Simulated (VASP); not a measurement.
TiRuN2: relaxation of cell and atoms with PBE

Crystal: TiRuN2.

```xyz
4
Lattice="3.1897 0.0000 0.0000 0.0000 3.1897 0.0000 0.0000 0.0000 4.3279" Properties=species:S:1:pos:R:3 pbc="T T T"
Ti    1.5948    1.5948    2.1640
Ru    0.0000    0.0000    0.0000
N     1.5948    1.5948    0.0000
N     0.0000    0.0000    2.1640
```

The cell was built by a generator and needn't be a form met in nature.

| Quantity | Value |
| --- | --- |
| Program | VASP 6.6.1 |
| Task | relaxation of cell and atoms |
| Functional | PBE |
| Potentials or basis | VASP PAW PBE potentials, release 64 (Ti_sv, Ru_pv, N) |
| Cutoff | 520 eV |
| k mesh | 5 × 5 × 4 |
| Occupations | gaussian, width 0.15 eV |
| Spin | no spin polarisation |
| Further INCAR settings | PREC = Normal; ALGO = Fast; EDIFF = 0.0001; IBRION = 2; EDIFFG = -0.08; NSW = 24; ISIF = 3 |

```
Relaxed volume                         : 9.76 Å³/atom
Relaxed cell                           : a = 3.018 Å, b = 3.018 Å, c = 4.285 Å, α = 90.00°, β = 90.00°, γ = 90.00°
Space group after relaxing (to 0.05 Å) : P4/mmm (No. 123)
Energy gained by relaxing              : 126.6 meV/atom
Ionic steps                            : 8
Pressure after relaxing                : -0.2 GPa
Band gap on the k mesh                 : none (metal or under the smearing width)
```

Stress tensor (GPa, compression positive):
```
-0.29  0.00  0.00
 0.00 -0.29  0.00
 0.00  0.00 -0.03
```

The path:
| step | energy change (eV) | largest force (eV/Å) | pressure (GPa) | volume (Å³) |
| --- | --- | --- | --- | --- |
| 1 | 0.0000 | 0.0000 | -25.46 | 44.03 |
| 2 | 0.3344 | 0.0000 | 57.88 | 33.79 |
| 3 | -0.4702 | 0.0000 | -0.07 | 39.10 |
| 4 | -0.4708 | 0.0000 | 0.82 | 38.98 |
| 5 | -0.5044 | 0.0000 | 1.40 | 38.84 |
| 6 | -0.5057 | 0.0000 | 1.21 | 38.86 |
| 7 | -0.5055 | 0.0000 | -1.28 | 39.22 |
| 8 | -0.5063 | 0.0000 | -0.20 | 39.03 |

Final structure:
```yaml
crystal:
  lattice:
    - [3.01820, 0.00000, 0.00000]
    - [0.00000, 3.01820, 0.00000]
    - [0.00000, 0.00000, 4.28505]
  atoms:
    - { symbol: Ti, position: [0.50000, 0.50000, 0.50000] }
    - { symbol: Ru, position: [0.00000, 0.00000, 0.00000] }
    - { symbol: N, position: [0.50000, 0.50000, 0.00000] }
    - { symbol: N, position: [0.00000, 0.00000, 0.50000] }
```

Levels at points of the mesh, in eV from the Fermi level:
| k point | band 16 | band 17 | band 18 | band 19 | band 20 | band 21 |
| --- | --- | --- | --- | --- | --- | --- |
| (0.00, 0.00, 0.00) | -2.10 | -2.07 | -2.07 | -1.57 | -1.22 | -0.98 |
| (0.00, 0.00, 0.50) | -3.39 | -1.78 | -1.48 | 0.19 | 0.19 | 1.14 |

It took 39 s on 1 thread of Intel(R) Xeon(R) 6975P-C (Granite Rapids) (shared host), peak memory 0.14 GiB.

Caveat: the k mesh is coarse (spacing up to 0.39 Å⁻¹), so the values aren't converged; the relaxation stopped at a loose force limit of 0.08 eV/Å, so its end isn't a converged minimum.
